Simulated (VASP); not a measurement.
Method: PBE GGA, VASP's PBE PAW potentials (set 64) (plane waves; VASP).

A VASP calculation is set up with these files.

INCAR:
```
ALGO  =  Normal
EDIFF  =  1E-6
EDIFFG  =  -0.02
ENCUT  =  500
GGA  =  PE
IBRION  =  2
ISIF  =  3
ISMEAR  =  0
LASPH  =  .True.
LCHARG  =  .False.
LREAL  =  .False.
LWAVE  =  .False.
NELM  =  100
NSW  =  40
PREC  =  Accurate
SIGMA  =  0.05
SYSTEM  =  Na2S
```

### POSCAR
```
Na2S
1
    0.0000000000     3.2799515277     3.2799515277
    3.2799515277     0.0000000000     3.2799515277
    3.2799515277     3.2799515277     0.0000000000
Na S
2 1
Direct
  0.2500000000   0.2500000000   0.2500000000
  0.7500000000   0.7500000000   0.7500000000
  1.0000000000   0.0000000000   0.0000000000
```

KPOINTS:
```
kpoints
0
Gamma
6 6 6
0 0 0
```

POTCAR, in this order: Na_pv S (PBE.64 set). Program: vasp_std.

The resulting files:

**OUTCAR**
```
 ion  position               nearest neighbor table
   1  0.250  0.250  0.250-
   2  0.750  0.750  0.750-
   3  0.000  0.000  0.000-
  LATTYP: Found a face centered cubic cell.
 ALAT       =     6.5599030554
 Subroutine PRICEL returns:
 Original cell was already a primitive cell.
 Subroutine GETGRP returns: Found 48 space group operations
The static configuration has the point symmetry O_h .
The dynamic configuration has the point symmetry O_h .
 Subroutine INISYM returns: Found 48 space group operations
 Subroutine IBZKPT returns following result:
 Found     16 irreducible k-points:

 Following reciprocal coordinates:
            Coordinates               Weight
  0.000000  0.000000  0.000000      1.000000
  0.166667  0.000000  0.000000      8.000000
  0.333333  0.000000  0.000000      8.000000
  0.500000  0.000000  0.000000      4.000000
  0.166667  0.166667  0.000000      6.000000
  0.333333  0.166667  0.000000     24.000000
  0.500000  0.166667  0.000000     24.000000
 -0.333333  0.166667  0.000000     24.000000
 -0.166667  0.166667  0.000000     12.000000
  0.333333  0.333333  0.000000      6.000000
  0.500000  0.333333  0.000000     24.000000
 -0.333333  0.333333  0.000000     12.000000
  0.500000  0.500000  0.000000      3.000000
  0.500000  0.333333  0.166667     24.000000
 -0.333333  0.333333  0.166667     24.000000
 -0.333333  0.500000  0.166667     12.000000
   k-points           NKPTS =     16   k-points in BZ     NKDIM =     16   number of bands    NBANDS=     14
   number of dos      NEDOS =    301   number of ions     NIONS =      3
   total plane-waves  NPLWV =  46656
   dimension x,y,z NGX =    36 NGY =   36 NGZ =   36
   dimension x,y,z NGXF=    72 NGYF=   72 NGZF=   72
   ions per type =               2   1
   PREC   = accura    normal or accurate (medium, high low for compatibility)
...
```

### OSZICAR
```
       N       E                     dE             d eps       ncg     rms          rms(c)
DAV:   1     0.143645054834E+03    0.14365E+03   -0.10358E+04   456   0.146E+03
DAV:   2     0.151178087805E+01   -0.14213E+03   -0.13884E+03   472   0.358E+02
DAV:   3    -0.106226666258E+02   -0.12134E+02   -0.12082E+02   556   0.103E+02
DAV:   4    -0.108243658207E+02   -0.20170E+00   -0.20159E+00   538   0.151E+01
DAV:   5    -0.108286666148E+02   -0.43008E-02   -0.43006E-02   578   0.219E+00    0.369E+00
DAV:   6    -0.100174424040E+02    0.81122E+00   -0.18060E+00   512   0.663E+00    0.297E+00
DAV:   7    -0.996503617699E+01    0.52406E-01   -0.23661E-01   492   0.244E+00    0.194E+00
DAV:   8    -0.997406483949E+01   -0.90287E-02   -0.17751E-02   454   0.127E+00    0.575E-01
DAV:   9    -0.997404876955E+01    0.16070E-04   -0.43503E-04   604   0.190E-01    0.446E-01
DAV:  10    -0.997585139039E+01   -0.18026E-02   -0.41112E-03   448   0.404E-01    0.144E-01
DAV:  11    -0.997588299518E+01   -0.31605E-04   -0.13976E-04   520   0.104E-01    0.457E-02
DAV:  12    -0.997590992888E+01   -0.26934E-04   -0.58636E-05   448   0.588E-02    0.233E-02
DAV:  13    -0.997591122600E+01   -0.12971E-05   -0.49264E-06   526   0.152E-02    0.788E-03
DAV:  14    -0.997591100224E+01    0.22376E-06   -0.95567E-07   356   0.964E-03
   1 F= -.99759110E+01 E0= -.99759110E+01  d E =-.997591E+01
```

**OUTCAR**
```
------------------------ aborting loop because EDIFF is reached ----------------------------------------
  FORCE on cell =-STRESS in cart. coord.  units (eV):
  Direction    XX          YY          ZZ          XY          YZ          ZX
  --------------------------------------------------------------------------------------
  Total        0.0468855      0.0468855      0.0468855     -0.0000000     -0.0000000      0.0000000
  in kB        1.0644289      1.0644289      1.0644289     -0.0000000     -0.0000000      0.0000000
  external PRESSURE =       1.0644289 kB  Pullay stress =       0.0000000 kB
  volume of cell :       70.57
      direct lattice vectors                 reciprocal lattice vectors
     0.000000000  3.279951528  3.279951528    -0.152441277  0.152441277  0.152441277
     3.279951528  0.000000000  3.279951528     0.152441277 -0.152441277  0.152441277
     3.279951528  3.279951528  0.000000000     0.152441277  0.152441277 -0.152441277
 POSITION                                       TOTAL-FORCE (eV/Angst)
 -----------------------------------------------------------------------------------
      1.63998      1.63998      1.63998         0.000000     -0.000000      0.000000
      4.91993      4.91993      4.91993        -0.000000     -0.000000     -0.000000
      0.00000      0.00000      0.00000         0.000000      0.000000      0.000000
 -----------------------------------------------------------------------------------
    total drift:                                0.000000      0.000000      0.000000
  FREE ENERGIE OF THE ION-ELECTRON SYSTEM (eV)
  ---------------------------------------------------
  free  energy   TOTEN  =        -9.9759110022 eV

  energy  without entropy=       -9.9759110022  energy(sigma->0) =       -9.97591100

 reached required accuracy - stopping structural energy minimisation
```
(Selected blocks of OUTCAR.)

The compound is Na2S in the antifluorite structure. It was relaxed first.
